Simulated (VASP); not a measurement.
OSZICAR of a VASP run on MoSe₂ (2H layered):

File OSZICAR:
```
       N       E                     dE             d eps       ncg     rms          rms(c)
DAV:   1     0.402964367345E+03    0.40296E+03   -0.25204E+04  2296   0.128E+03
DAV:   2    -0.180607975833E+02   -0.42103E+03   -0.40970E+03  2412   0.354E+02
DAV:   3    -0.448319372253E+02   -0.26771E+02   -0.26404E+02  2430   0.763E+01
DAV:   4    -0.456240768421E+02   -0.79214E+00   -0.78744E+00  2490   0.120E+01
DAV:   5    -0.456452998097E+02   -0.21223E-01   -0.21196E-01  2614   0.172E+00    0.273E+01
DAV:   6    -0.442547820691E+02    0.13905E+01   -0.15323E+01  2270   0.207E+01    0.775E+00
DAV:   7    -0.438991417949E+02    0.35564E+00   -0.92159E+00  2202   0.143E+01    0.698E+00
DAV:   8    -0.435371876051E+02    0.36195E+00   -0.14752E+00  2508   0.638E+00    0.190E+00
DAV:   9    -0.435402313373E+02   -0.30437E-02   -0.18438E-01  2560   0.193E+00    0.948E-01
DAV:  10    -0.435349827672E+02    0.52486E-02   -0.23437E-02  2446   0.891E-01    0.257E-01
DAV:  11    -0.435351804665E+02   -0.19770E-03   -0.27656E-03  2774   0.280E-01    0.943E-02
DAV:  12    -0.435351222887E+02    0.58178E-04   -0.46326E-04  2574   0.112E-01    0.169E-02
DAV:  13    -0.435351223153E+02   -0.26577E-07   -0.43270E-05  2386   0.359E-02    0.130E-02
DAV:  14    -0.435351249422E+02   -0.26269E-05   -0.44957E-06  2076   0.994E-03    0.888E-03
DAV:  15    -0.435351251227E+02   -0.18050E-06   -0.17059E-06  1772   0.740E-03
   1 F= -.43535125E+02 E0= -.43535125E+02  d E =-.126426E-18  mag=    -0.0000     0.0000    -0.0000
       N       E                     dE             ncg
       N       E                     dE             ncg
       N       E                     dE             ncg
```

Which electronic solver shows in the log?

It is blocked Davidson (ALGO = Normal, or the opening steps of other solvers). The INCAR had ALGO = Normal.

How was spin treated?

With non-collinear spinors: mag has three components.

Can the final energy be trusted as converged?

The calculation finished and met its thresholds. It stopped with EDIFF = 1E-6, NELM = 100 (PBEsol GGA with spin-orbit coupling, plane waves, VASP's PBE PAW potentials (set 64)).  Without a dispersion term in the relaxation, distances and binding between the weakly bound layers, chains or molecules are unreliable, and so is what depends on them.

The compound is MoSe2 in the 2H layered structure. It was relaxed first.
